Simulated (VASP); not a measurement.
OSZICAR of a VASP run on MnAs (NiAs type):

File OSZICAR:
```
       N       E                     dE             d eps       ncg     rms          rms(c)
DAV:   1     0.351437530753E+03    0.35144E+03   -0.19750E+04  3880   0.151E+03
DAV:   2    -0.973127746901E+01   -0.36117E+03   -0.34810E+03  3768   0.427E+02
DAV:   3    -0.301712962086E+02   -0.20440E+02   -0.19868E+02  4294   0.109E+02
DAV:   4    -0.306016172948E+02   -0.43032E+00   -0.42775E+00  4134   0.152E+01
DAV:   5    -0.306070901909E+02   -0.54729E-02   -0.54714E-02  4246   0.196E+00    0.194E+01
DAV:   6    -0.311306273626E+02   -0.52354E+00   -0.31893E+01  3942   0.602E+01    0.188E+01
DAV:   7    -0.282234664020E+02    0.29072E+01   -0.13448E+01  3888   0.417E+01    0.543E+00
DAV:   8    -0.282416774650E+02   -0.18211E-01   -0.80826E-01  3988   0.527E+00    0.271E+00
DAV:   9    -0.282297717308E+02    0.11906E-01   -0.98152E-02  3976   0.291E+00    0.111E+00
DAV:  10    -0.282326417454E+02   -0.28700E-02   -0.12483E-02  4048   0.862E-01    0.458E-01
DAV:  11    -0.282331936235E+02   -0.55188E-03   -0.20669E-03  4122   0.366E-01    0.144E-01
DAV:  12    -0.282332278542E+02   -0.34231E-04   -0.34613E-04  4264   0.181E-01    0.473E-02
DAV:  13    -0.282332247544E+02    0.30998E-05   -0.44235E-05  3968   0.438E-02    0.191E-02
DAV:  14    -0.282332245312E+02    0.22321E-06   -0.51690E-06  3960   0.170E-02
   1 F= -.29895964E+02 E0= -.29895833E+02  d E =-.298960E+02  mag=     5.3821
       N       E                     dE             d eps       ncg     rms          rms(c)
DAV:   1    -0.282607451867E+02   -0.27520E-01   -0.21975E-01  3902   0.558E+00    0.137E+00
DAV:   2    -0.282655114833E+02   -0.47663E-02   -0.20749E-01  3940   0.544E+00    0.164E+00
DAV:   3    -0.282421154752E+02    0.23396E-01   -0.52769E-02  3906   0.281E+00    0.204E-01
DAV:   4    -0.282418451061E+02    0.27037E-03   -0.27121E-03  3918   0.306E-01    0.139E-01
DAV:   5    -0.282416454925E+02    0.19961E-03   -0.90646E-04  4128   0.241E-01    0.448E-02
DAV:   6    -0.282416443085E+02    0.11840E-05   -0.33837E-05  4020   0.414E-02    0.233E-02
DAV:   7    -0.282416488006E+02   -0.44920E-05   -0.89419E-06  3964   0.183E-02    0.105E-02
DAV:   8    -0.282416505846E+02   -0.17840E-05   -0.21062E-06  3434   0.920E-03    0.354E-03
DAV:   9    -0.282416513151E+02   -0.73050E-06   -0.17275E-07  2002   0.363E-03
   2 F= -.29896408E+02 E0= -.29896417E+02  d E =-.444036E-03  mag=     5.4263
```

Problem. Which electronic solver shows in the log?

Solution. It is blocked Davidson (ALGO = Normal, or the opening steps of other solvers). The INCAR had ALGO = Normal.

Problem. How was spin treated?

Solution. Collinear spin (ISPIN = 2): the summary line carries one mag value, 5.43 μB in the cell.

Problem. Can the final energy be trusted as converged?

Solution. The run converged. It stopped with EDIFF = 1E-6, NELM = 100, NSW = 60 and EDIFFG = -0.02 after 2 ionic steps (PBE GGA with D3 dispersion (Becke-Johnson damping), plane waves, VASP's PBE PAW potentials (set 64)). The moments were started parallel, and other spin orders were not tried in this run.

The compound is MnAs in the NiAs type structure. This run relaxes it. Symmetry was kept, so distortions that lower it aren't found. The start is the result of an earlier pass.
